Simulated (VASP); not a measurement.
Calculation: PBE GGA, VASP's PBE PAW potentials (set 64) (plane waves; VASP 6.6.1).

A VASP calculation is set up with these files.

INCAR:
```
SYSTEM = ZrB2
PREC = Accurate
ENCUT = 520
EDIFF = 1E-6
NELM = 100
ALGO = Normal
LREAL = .FALSE.
LASPH = .TRUE.
ISMEAR = 1
SIGMA = 0.1
GGA = PE
LMAXMIX = 4
LWAVE = .FALSE.
LCHARG = .FALSE.
ISIF = 2
```

### KPOINTS
```
Automatic
0
gamma
 10 10 8
```

File POSCAR:
```
ZrB2
1.0
  1.5419390000  -2.7407170000   0.0000000000
  1.5419390000   2.7407170000   0.0000000000
  0.0000000000   0.0000000000   3.4858060000
Zr B
1 2
direct
  0.0000000000   0.0000000000   0.0000000000
  0.3333330000   0.6666670000   0.5000000000
  0.6958320000   0.3624980000   0.5000000000
```

POTCAR, in this order: Zr_sv B (PBE.64 set). Program: vasp_std.

The resulting files:

**OSZICAR**
```
       N       E                     dE             d eps       ncg     rms          rms(c)
DAV:   1     0.115282657806E+03    0.11528E+03   -0.10040E+04  6760   0.139E+03
DAV:   2    -0.218297090316E+02   -0.13711E+03   -0.13230E+03  7883   0.342E+02
DAV:   3    -0.274748097198E+02   -0.56451E+01   -0.55689E+01 10825   0.612E+01
DAV:   4    -0.276110395236E+02   -0.13623E+00   -0.13613E+00  8687   0.879E+00
DAV:   5    -0.276142834464E+02   -0.32439E-02   -0.32438E-02 10457   0.109E+00    0.237E+01
DAV:   6    -0.248704273665E+02    0.27439E+01   -0.79051E+00  8239   0.205E+01    0.979E+00
DAV:   7    -0.248337342802E+02    0.36693E-01   -0.94903E-01 10346   0.650E+00    0.341E+00
DAV:   8    -0.248358099687E+02   -0.20757E-02   -0.11272E-01  8153   0.317E+00    0.818E-01
DAV:   9    -0.248324653860E+02    0.33446E-02   -0.18907E-02  8334   0.117E+00    0.146E-01
DAV:  10    -0.248324062577E+02    0.59128E-04   -0.91124E-04  8725   0.287E-01    0.451E-02
DAV:  11    -0.248324161931E+02   -0.99354E-05   -0.32791E-05  9029   0.667E-02    0.156E-02
DAV:  12    -0.248324159971E+02    0.19603E-06   -0.25982E-06  6899   0.177E-02
   1 F= -.24832416E+02 E0= -.24832465E+02  d E =0.148213E-03
```

OUTCAR:
```
------------------------ aborting loop because EDIFF is reached ----------------------------------------
  FORCE on cell =-STRESS in cart. coord.  units (eV):
  Direction    XX          YY          ZZ          XY          YZ          ZX
  --------------------------------------------------------------------------------------
  Total        3.8731574      1.1053385      2.2846812      0.0336486      0.0000000      0.0000000
  in kB      210.6255872     60.1092491    124.2429049      1.8298389      0.0000000      0.0000000
  external PRESSURE =     131.6592470 kB  Pullay stress =       0.0000000 kB
  volume of cell :       29.46
      direct lattice vectors                 reciprocal lattice vectors
     1.541939000 -2.740717000  0.000000000     0.324267043 -0.182434013  0.000000000
     1.541939000  2.740717000  0.000000000     0.324267043  0.182434013  0.000000000
     0.000000000  0.000000000  3.485806000     0.000000000  0.000000000  0.286877698
 POSITION                                       TOTAL-FORCE (eV/Angst)
 -----------------------------------------------------------------------------------
      0.00000      0.00000      0.00000         0.682266      0.037655      0.000000
      1.54194      0.91357      1.74290         0.954228     -0.113856      0.000000
      1.63188     -0.91357      1.74290        -1.636494      0.076201      0.000000
 -----------------------------------------------------------------------------------
    total drift:                                0.000078      0.000010      0.000000
  FREE ENERGIE OF THE ION-ELECTRON SYSTEM (eV)
  ---------------------------------------------------
  free  energy   TOTEN  =       -24.8324159971 eV

  energy  without entropy=      -24.8325642097  energy(sigma->0) =      -24.83246540
```
(Selected blocks of OUTCAR.)

The compound is ZrB2 in the AlB2 type structure. The cell was not relaxed at this level, atoms are displaced from their ideal sites.
